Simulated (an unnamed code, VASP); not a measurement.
# Cross-check of InGaP2 between VASP and the unnamed code, part 2 of 2

Aim: how closely do two programs agree when they are given the same cell, functional and k mesh? The cell is generated by rule, not measured, and may not be a known phase. The cell is taken from a series of runs on this material, whose earlier steps may have relaxed, scaled, displaced or heated it; both programs get it as it stands.

VASP 6.6.1 and the unnamed code.

So far: The structure; VASP: relaxation of cell and atoms, LDA.

The structure was built from a prototype and need not be the compound's stable phase.

### Step 3. The unnamed code: relaxation of cell and atoms, LDA

Level of this step: the unnamed code beside VASP: Kohn-Sham DFT, plane waves, LDA (unnamed code).

The unnamed code runs on its PAW soft_1 files.

The same cell, functional (in two slightly different forms) and mesh now go to the unnamed code, which takes its cutoff from its data sets.

input.yaml reads:

```yaml
crystal:
  lattice:
    - [3.9560946785, 0.0, 0.0]
    - [0.0, 3.9560946785, 0.0]
    - [0.0, 0.0, 33.8463718671]
  atoms:
    - { symbol: Ga, position: [0.0, 0.0, 0.0161276956] }
    - { symbol: P, position: [0.5, 0.0, 0.0546160561] }
    - { symbol: Ga, position: [0.5, 0.5, 0.0930427048] }
    - { symbol: P, position: [0.0, 0.5, 0.131484304] }
    - { symbol: Ga, position: [0.0, 0.0, 0.169906878] }
    - { symbol: P, position: [0.5, 0.0, 0.2083333333] }
    - { symbol: Ga, position: [0.5, 0.5, 0.2467597886] }
    - { symbol: P, position: [0.0, 0.5, 0.2851823627] }
    - { symbol: Ga, position: [0.0, 0.0, 0.3236239618] }
    - { symbol: P, position: [0.5, 0.0, 0.3620506106] }
    - { symbol: Ga, position: [0.5, 0.5, 0.4005389711] }
    - { symbol: P, position: [0.0, 0.5, 0.4386105612] }
    - { symbol: In, position: [0.0, 0.0, 0.4838513339] }
    - { symbol: P, position: [0.5, 0.0, 0.5287085245] }
    - { symbol: In, position: [0.5, 0.5, 0.573613595] }
    - { symbol: P, position: [0.0, 0.5, 0.6185169848] }
    - { symbol: In, position: [0.0, 0.0, 0.6634268666] }
    - { symbol: P, position: [0.5, 0.0, 0.7083333333] }
    - { symbol: In, position: [0.5, 0.5, 0.7532398001] }
    - { symbol: P, position: [0.0, 0.5, 0.7981496819] }
    - { symbol: In, position: [0.0, 0.0, 0.8430530717] }
    - { symbol: P, position: [0.5, 0.0, 0.8879581421] }
    - { symbol: In, position: [0.5, 0.5, 0.9328153327] }
    - { symbol: P, position: [0.0, 0.5, 0.9780561054] }
kpoints:
  mp_grid: { grid: [8, 8, 1] }
hamiltonian:
  xc: lda
  pseudopotentials: { kind: paw, paw: { folder: soft_1 }, xc_functional: pbe }
scf:
  occupations: { method: fixed }
output:
  forces: true
  stress: true
  eigenvalues: true
relax:
  adjacent_minimum: "off"
  f_tol: 0.001
  max_steps: 60
  cell: { stress_tol: 0.01 }
```

Command:

```bash
> dft run input.yaml --threads 8 --pin off --max-ram 20480MiB --backend cpu --events-out ev --progress --plain --runs-dir out
```

Numbers of over 12 decimals in the logs are rounded to 6 here.

Output:

```text
Engine: dft, aarch64-unknown-linux-gnu
Pseudopotentials: kind: paw
Pseudopotential: Ga, paw, valence charge 13, recommended cutoff 420 eV (normal), soft_1/Ga.paw
Pseudopotential: P, paw, valence charge 5, recommended cutoff 420 eV (normal), soft_1/P.paw
Pseudopotential: In, paw, valence charge 13, recommended cutoff 420 eV (normal), soft_1/In.paw
Functional definition: SPW92
  exchange = slater_x
  correlation = pw_c
Crystal: 24 atoms, lattice volume = 529.719 Å³
Basis set: ecut = 420 eV, 10409 PW (Γ)
Bands: 132, of which v1, the nominal top of the filled ones, is band 108 counted from 1 (107 counted from 0)
Symmetry: 8 space group operations
Space group: P-4m2 (ITA 115), of the structure as read, at distance tolerance 8.1e-5 Å
k-points: 15 of 64
Non-local potential: Ga, projectors of the file, l = 0: 2, l = 1: 2, l = 2: 3, l = 3: 1
Non-local potential: P, projectors of the file, l = 0: 2, l = 1: 2, l = 2: 1
Non-local potential: In, projectors of the file, l = 0: 2, l = 1: 2, l = 2: 2, l = 3: 1
PAW form: soft (Blöchl's): semilocal exchange-correlation on the pseudo side does not see the compensation charge
PAW frozen core: Ga, regenerated for the run's functional, and the local potential with it (the file was generated under x = pbe(κ = 0.804, μ = 0.219515), c = pbe(β = 0.066725))
PAW frozen core: P, regenerated for the run's functional, and the local potential with it (the file was generated under x = pbe(κ = 0.804, μ = 0.219515), c = pbe(β = 0.066725))
PAW frozen core: In, regenerated for the run's functional, and the local potential with it (the file was generated under x = pbe(κ = 0.804, μ = 0.219515), c = pbe(β = 0.066725))
PAW one-centre angular grid: Ga, 590 points (default); XC on 64 Gauss nodes
PAW one-centre angular grid: P, 110 points (default); XC on 64 Gauss nodes
PAW one-centre angular grid: In, 590 points (default); XC on 64 Gauss nodes
Initial density: superposition of atomic densities (chi_scale 0.1, normalization cell, long waves 78 % of neutral atoms (reshape's long-wave potential 1.78 eV rms, cloud 2.49 Å wide))
Initial wavefunctions: pseudopotential atomic-orbital guess
Functional: x = slater, c = lda
SCF iter   1: F=—  HF=-63706.417286 eV  |F-HF|=—  |Δ(HF+E_count)|=         —  Δρ=3.81e-2  dr2=9.10e0  ethr=3.10e-3  ⟨swp⟩=6.1  Hψ=6989  notcnv=0  defer=315
preconditioner: auto → Resta (q_TF=auto, 2.349 Å⁻¹)  ε∞=4.1  [insulator: Δε(μ)=0.958 eV  Ē_g=13.448 eV  n_scr=128 (ndim 8)  ℏωp=23.7 eV  f_vac=0.000  ε∞_Penn≈4.1]
SCF iter   2: F=—  HF=-63704.210077 eV  |F-HF|=—  |Δ(HF+E_count)|=    2.21e0  Δρ=2.14e-2  dr2=2.15e0  ethr=3.10e-3  ⟨swp⟩=2.9  Hψ=2868  notcnv=0  defer=282
SCF iter   3: F=—  HF=-63703.767382 eV  |F-HF|=—  |Δ(HF+E_count)|=   4.43e-1  Δρ=4.93e-3  dr2=3.90e-1  ethr=9.95e-4  ⟨swp⟩=3.5  Hψ=3966  notcnv=0  defer=322
SCF iter   4: F=—  HF=-63703.673815 eV  |F-HF|=—  |Δ(HF+E_count)|=   9.36e-2  Δρ=2.02e-3  dr2=5.63e-2  ethr=1.80e-4  ⟨swp⟩=3.6  Hψ=4195  notcnv=0  defer=324
SCF iter   5: F=—  HF=-63703.667078 eV  |F-HF|=—  |Δ(HF+E_count)|=   6.74e-3  Δρ=6.80e-4  dr2=3.77e-3  ethr=2.61e-5  ⟨swp⟩=4.4  Hψ=3316  notcnv=0  defer=330
SCF iter   6: F=—  HF=-63703.668070 eV  |F-HF|=—  |Δ(HF+E_count)|=   9.92e-4  Δρ=4.54e-4  dr2=2.06e-3  ethr=1.75e-6  ⟨swp⟩=3.1  Hψ=3412  notcnv=0  defer=330
SCF iter   7: F=—  HF=-63703.667759 eV  |F-HF|=—  |Δ(HF+E_count)|=   3.11e-4  Δρ=7.89e-5  dr2=5.21e-5  ethr=9.53e-7  ⟨swp⟩=2.8  Hψ=3392  notcnv=0  defer=330
SCF iter   8: F=—  HF=-63703.667845 eV  |F-HF|=—  |Δ(HF+E_count)|=   8.64e-5  Δρ=1.99e-5  dr2=2.46e-6  ethr=2.41e-8  ⟨swp⟩=2.1  Hψ=3654  notcnv=0  defer=329
SCF iter   9: F=—  HF=-63703.667847 eV  |F-HF|=—  |Δ(HF+E_count)|=   2.00e-6  Δρ=7.55e-6  dr2=4.00e-7  ethr=1.14e-9  ⟨swp⟩=2.1  Hψ=3338  notcnv=0  defer=329
SCF iter  10: F=—  HF=-63703.667848 eV  |F-HF|=—  |Δ(HF+E_count)|=   2.56e-7  Δρ=2.92e-6  dr2=2.12e-7  ethr=4.63e-11  ⟨swp⟩=17.6  Hψ=12915  notcnv=0
SCF iter  11: F=-63703.667848 eV  HF=-63703.667848 eV  |F-HF|=1.70e-8  |Δ(HF+E_count)|=   1.35e-8  Δρ=9.57e-7  dr2=2.00e-8  ethr=4.63e-11  ⟨swp⟩=2.9  Hψ=7020  notcnv=0
SCF 1 converged in 11 iterations: F = -63703.667848 eV  dr2 = 2.00e-8
  greatest PAW one-centre occupation: 0.995 electrons in one spin orbital (limit 2), on the Ga atom at site 10 (counted from 0), in its partial waves of l = 2
relax step   1: F+E_penalty+E_count = -63703.66784771 eV  Δ(F+E_penalty+E_count) = +0.000e0 eV  max|allowed force component| = 7.390e-5 eV/Å  Δτ_max = 0.0000 Å  P = -0.002 GPa  Ω = 529.719 Å³  (11 SCF iters, dr2 threshold 1.00e-7 eV, accepted)
Initial density: handed on by an earlier stage of this run
Initial wavefunctions: pseudopotential atomic-orbital guess (no wavefunctions were taken with the density)
iter 1 solved again at ethr=1.03e-7 eV; its pass at ethr=3.10e-3 eV (dr2=2.22e-4 eV) is discarded
[...]
E_local      = -20194.798209  (includes V_loc(G=0)·N_el)
  E_nonlocal   = 1839.362401
  E_hartree    = 10363.455058
  E_xc         = -2099.964325
  E_vxc        = -1621.446290  (∫ρ·V_xc dr)
  E_paw        = -42265.944898  (= ΣΔE_a)
  E_vpaw       = -4240.454570  (= ΣTr[D̂ρ^β])
  E_aug_tail   = -0.000672  (compensation charges beyond the density's cutoff)
  E_ewald      = -14186.955817
  E_core_change = 13.486315  (= ΣΔE_core)
  E_smearing   = -0.000000  (= −TS)
  E_closure    = -0.000000  (closes the sum)
  Σ components = -63703.667848   (vs F -63703.667848, Δ=0.00e0)
--- Forces (eV/Å), atoms counted from 1 ---
  atom   1  Ga    -0.00000000    -0.00000000     0.00000792
  atom   2  P     -0.00000000    -0.00000000     0.00000091
  atom   3  Ga    -0.00000000     0.00000000    -0.00002537
  atom   4  P     -0.00000000     0.00000000    -0.00000547
  atom   5  Ga    -0.00000000     0.00000000    -0.00000954
  atom   6  P     -0.00000000     0.00000000     0.00000000
  atom   7  Ga    -0.00000000     0.00000000     0.00000954
  atom   8  P     -0.00000000    -0.00000000     0.00000547
  atom   9  Ga    -0.00000000    -0.00000000     0.00002537
  atom  10  P     -0.00000000     0.00000000    -0.00000091
  atom  11  Ga    -0.00000000     0.00000000    -0.00000792
  atom  12  P     -0.00000000     0.00000000    -0.00002767
  atom  13  In     0.00000000     0.00000000     0.00002932
  atom  14  P     -0.00000000     0.00000000     0.00001197
  atom  15  In     0.00000000     0.00000000    -0.00008425
  atom  16  P     -0.00000000     0.00000000     0.00001399
  atom  17  In     0.00000000     0.00000000     0.00003561
  atom  18  P     -0.00000000    -0.00000000     0.00000000
  atom  19  In     0.00000000     0.00000000    -0.00003561
  atom  20  P     -0.00000000     0.00000000    -0.00001399
  atom  21  In     0.00000000     0.00000000     0.00008425
  atom  22  P     -0.00000000    -0.00000000    -0.00001197
  atom  23  In     0.00000000     0.00000000    -0.00002932
  atom  24  P     -0.00000000     0.00000000     0.00002767
  max |Σ_I F_I| component: 1.88e-15 eV/Å
--- Stress (GPa, compression-positive) ---
       -0.002520       0.000000       0.000000
        0.000000      -0.002520       0.000000
        0.000000       0.000000      -0.001168
  P = ⅓ Tr σ = -0.0021 GPa (-0.021 kbar)
--- Band table (eV; the first three rows and the last of 15) ---
  k-point 0: bands = [... 104 lower, 6.9650, 7.1157, 7.2879, 7.2879, 8.1984, 8.2281, 8.2494, 8.5155, ... 20 higher]
  k-point 1: bands = [... 104 lower, 6.9109, 6.9498, 7.0115, 7.2471, 8.4934, 8.6822, 8.9335, 8.9483, ... 20 higher]
  k-point 2: bands = [... 104 lower, 6.4956, 6.6251, 6.8777, 7.1102, 8.8313, 8.9559, 9.0275, 9.1268, ... 20 higher]
  k-point 14: bands = [... 104 lower, 4.5606, 4.5636, 4.5763, 4.5763, 8.6554, 8.6559, 9.0539, 9.0539, ... 20 higher]
--- Relaxed structure (1 steps of the walk, 1 accepted, 1 SCFs on fresh bases) ---
  F+E_penalty+E_count = -63703.66784772 eV   max|allowed force component| = 8.425e-5 eV/Å   (the final SCF, on the basis selected at the relaxed cell)
  cell:  # Å, volume = 529.7189 Å³
    - [3.9560946785, 0.0, 0.0]
    - [0.0, 3.9560946785, 0.0]
    - [0.0, 0.0, 33.8463718671]
  atoms:
    - { symbol: Ga, position: [0.0, 0.0, 0.016128] }
    - { symbol: P, position: [0.5, 0.0, 0.054616] }
    - { symbol: Ga, position: [0.5, 0.5, 0.093043] }
    - { symbol: P, position: [0.0, 0.5, 0.131484] }
    - { symbol: Ga, position: [0.0, 0.0, 0.169907] }
    - { symbol: P, position: [0.5, 0.0, 0.208333] }
    - { symbol: Ga, position: [0.5, 0.5, 0.246760] }
    - { symbol: P, position: [0.0, 0.5, 0.285182] }
    - { symbol: Ga, position: [0.0, 0.0, 0.323624] }
    - { symbol: P, position: [0.5, 0.0, 0.362051] }
    - { symbol: Ga, position: [0.5, 0.5, 0.400539] }
    - { symbol: P, position: [0.0, 0.5, 0.438611] }
    - { symbol: In, position: [0.0, 0.0, 0.483851] }
    - { symbol: P, position: [0.5, 0.0, 0.528709] }
    - { symbol: In, position: [0.5, 0.5, 0.573614] }
    - { symbol: P, position: [0.0, 0.5, 0.618517] }
    - { symbol: In, position: [0.0, 0.0, 0.663427] }
    - { symbol: P, position: [0.5, 0.0, 0.708333] }
    - { symbol: In, position: [0.5, 0.5, 0.753240] }
    - { symbol: P, position: [0.0, 0.5, 0.798150] }
    - { symbol: In, position: [0.0, 0.0, 0.843053] }
    - { symbol: P, position: [0.5, 0.0, 0.887958] }
    - { symbol: In, position: [0.5, 0.5, 0.932815] }
    - { symbol: P, position: [0.0, 0.5, 0.978056] }
```

Wall time 46 s (8 threads of Arm Neoverse V2, shared host); peak memory 2.9 GiB.

### Step 4. Comparison

Known differences besides the potentials themselves: the two LDA forms differ slightly; fixed occupations in the unnamed code, narrow Gaussian smearing in VASP; the cutoff is 420 eV in the unnamed code and 500 eV in VASP; VASP's log shows a relativistic correction to its local exchange, the unnamed code's none. Total energies have different zeros and are not compared.

The two programs side by side:

```tsv
quantity	unnamed code	VASP	difference
volume (Å³)	529.72	530.28	-0.11 %
edge a after relaxation, in the typed setting (Å)	3.956	3.958	-0.04 %
edge c after relaxation, in the typed setting (Å)	33.846	33.859	-0.04 %
```

### Step 5. Results

| Quantity | Value |
| --- | --- |
| difference in volume (relaxation of cell and atoms, LDA) | -0.11 % |

The difference in volume is -0.11 % (relaxation of cell and atoms, LDA), within the 1.2 % picked in this series as the mark of a large difference, as far as the stopping tolerances let one tell. VASP runs on this material, other cells and data sets included, that failed, so that no pair exists: relaxation of cell and atoms, LDA (timeout). How closely two codes agree says nothing of how well the functional describes the real material.

[Lines on the potential files, build, host, timing and source positions are cut from VASP's logs without a mark.]

[Logs are printed without paths, hosts, clocks, repeated set-up lines and the standing remarks that a program may print on its own settings, such as how far it seeks lower states.]

[Hosts, paths, dates, database ids (printed as entryN), source tags and the programs' standing remarks are cut or masked in the printed files.]

[VASP runs that did not converge can be left out without a line of their own.]
